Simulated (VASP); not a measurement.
Method: PBE GGA, VASP's PBE PAW potentials (set 64) (plane waves; VASP).

A VASP calculation is set up with these files.

**INCAR**
```
SYSTEM = HgS
PREC = Accurate; ENCUT = 400; LREAL = .False.
LASPH = .True.
EDIFF = 1E-6; NELM = 100; ALGO = Normal
IMIX = 1; AMIX = 0.1; BMIX = 0.0001
LMAXMIX = 6
ISMEAR = 0; SIGMA = 0.05
GGA = PE
ISIF = 2
LWAVE = .False.; LCHARG = .False.
```

POSCAR:
```
HgS
1
    0.0000000000     2.9835000000     2.9835000000
    2.9835000000     0.0000000000     2.9835000000
    2.9835000000     2.9835000000     0.0000000000
Hg S
1 1
Direct
  0.0000000000   0.0000000000   0.0000000000
  0.2500000000   0.2500000000   0.2500000000
```

### KPOINTS
```
Automatic mesh
0
Gamma
7 7 7
0 0 0
```

POTCAR, in this order: Hg S (PBE.64 set). Program: vasp_std.

Output of the run:

**OSZICAR**
```
       N       E                     dE             d eps       ncg     rms          rms(c)
DAV:   1     0.997767804506E+02    0.99777E+02   -0.75196E+03   520   0.997E+02
DAV:   2    -0.773645866695E+00   -0.10055E+03   -0.96489E+02   595   0.264E+02
DAV:   3    -0.496771758651E+01   -0.41941E+01   -0.41762E+01   615   0.557E+01
DAV:   4    -0.499959826604E+01   -0.31881E-01   -0.31875E-01   600   0.501E+00
DAV:   5    -0.500007749578E+01   -0.47923E-03   -0.47923E-03   615   0.604E-01    0.963E+00
DAV:   6    -0.479167466259E+01    0.20840E+00   -0.92453E-02   770   0.466E+00    0.906E+00
DAV:   7    -0.468110146099E+01    0.11057E+00   -0.72978E-02   685   0.333E+00    0.844E+00
DAV:   8    -0.462343364837E+01    0.57668E-01   -0.36467E-02   694   0.221E+00    0.791E+00
DAV:   9    -0.459247551245E+01    0.30958E-01   -0.15693E-02   614   0.147E+00    0.728E+00
DAV:  10    -0.457547516393E+01    0.17000E-01   -0.86835E-03   599   0.102E+00    0.667E+00
DAV:  11    -0.456596715601E+01    0.95080E-02   -0.43737E-03   592   0.717E-01    0.607E+00
DAV:  12    -0.456048936768E+01    0.54778E-02   -0.22281E-03   583   0.506E-01    0.551E+00
DAV:  13    -0.455723150680E+01    0.32579E-02   -0.12024E-03   581   0.362E-01    0.499E+00
DAV:  14    -0.455522318615E+01    0.20083E-02   -0.63250E-04   580   0.260E-01    0.450E+00
DAV:  15    -0.455393649521E+01    0.12867E-02   -0.34720E-04   570   0.191E-01    0.406E+00
DAV:  16    -0.455308134065E+01    0.85515E-03   -0.19639E-04   580   0.143E-01    0.365E+00
DAV:  17    -0.455249351680E+01    0.58782E-03   -0.11340E-04   570   0.111E-01    0.328E+00
DAV:  18    -0.455207796149E+01    0.41556E-03   -0.70071E-05   595   0.877E-02    0.294E+00
DAV:  19    -0.455177770811E+01    0.30025E-03   -0.45202E-05   560   0.716E-02    0.264E+00
DAV:  20    -0.455155726793E+01    0.22044E-03   -0.30929E-05   580   0.598E-02    0.236E+00
DAV:  21    -0.455139364570E+01    0.16362E-03   -0.22167E-05   560   0.513E-02    0.212E+00
DAV:  22    -0.455127138235E+01    0.12226E-03   -0.16555E-05   575   0.447E-02    0.190E+00
DAV:  23    -0.455117972851E+01    0.91654E-04   -0.12722E-05   560   0.395E-02    0.170E+00
DAV:  24    -0.455111098526E+01    0.68743E-04   -0.99536E-06   560   0.352E-02    0.152E+00
DAV:  25    -0.455105951713E+01    0.51468E-04   -0.78902E-06   560   0.315E-02    0.136E+00
DAV:  26    -0.455102112827E+01    0.38389E-04   -0.62965E-06   565   0.282E-02    0.122E+00
DAV:  27    -0.455099265941E+01    0.28469E-04   -0.50446E-06   550   0.253E-02    0.109E+00
DAV:  28    -0.455097171265E+01    0.20947E-04   -0.40504E-06   560   0.226E-02    0.976E-01
DAV:  29    -0.455095645928E+01    0.15253E-04   -0.32552E-06   550   0.203E-02    0.874E-01
DAV:  30    -0.455094550217E+01    0.10957E-04   -0.26187E-06   555   0.182E-02    0.782E-01
DAV:  31    -0.455093776375E+01    0.77384E-05   -0.20193E-06   394   0.163E-02    0.700E-01
DAV:  32    -0.455093243249E+01    0.53313E-05   -0.18853E-06   415   0.156E-02    0.627E-01
DAV:  33    -0.455092890111E+01    0.35314E-05   -0.13681E-06   373   0.134E-02    0.561E-01
DAV:  34    -0.455092668411E+01    0.22170E-05   -0.11815E-06   368   0.122E-02    0.502E-01
DAV:  35    -0.455092542377E+01    0.12603E-05   -0.91500E-07   355   0.108E-02    0.450E-01
DAV:  36    -0.455092484867E+01    0.57510E-06   -0.79121E-07   308   0.990E-03
   1 F= -.45509248E+01 E0= -.45508124E+01  d E =-.224873E-03
```

**OUTCAR**
```
------------------------ aborting loop because EDIFF is reached ----------------------------------------
  FORCE on cell =-STRESS in cart. coord.  units (eV):
  Direction    XX          YY          ZZ          XY          YZ          ZX
  --------------------------------------------------------------------------------------
  Total        0.3250044      0.3250044      0.3250044      0.0000000     -0.0000000     -0.0000000
  in kB        9.8037370      9.8037370      9.8037370      0.0000000     -0.0000000     -0.0000000
  external PRESSURE =       9.8037370 kB  Pullay stress =       0.0000000 kB
  volume of cell :       53.11
      direct lattice vectors                 reciprocal lattice vectors
     0.000000000  2.983500000  2.983500000    -0.167588403  0.167588403  0.167588403
     2.983500000  0.000000000  2.983500000     0.167588403 -0.167588403  0.167588403
     2.983500000  2.983500000  0.000000000     0.167588403  0.167588403 -0.167588403
  FREE ENERGIE OF THE ION-ELECTRON SYSTEM (eV)
  ---------------------------------------------------
  free  energy   TOTEN  =        -4.5509248487 eV

  energy  without entropy=       -4.5506999757  energy(sigma->0) =       -4.55081241
```
(Selected blocks of OUTCAR.)

The compound is HgS in the zinc blende structure, metacinnabar; cinnabar is the stable form. The cell was not relaxed at this level. The run is one of a series of settings (AMIX = 0.1, BMIX = 0.0001, IMIX = 1 against the base run), some of them coarse on purpose.
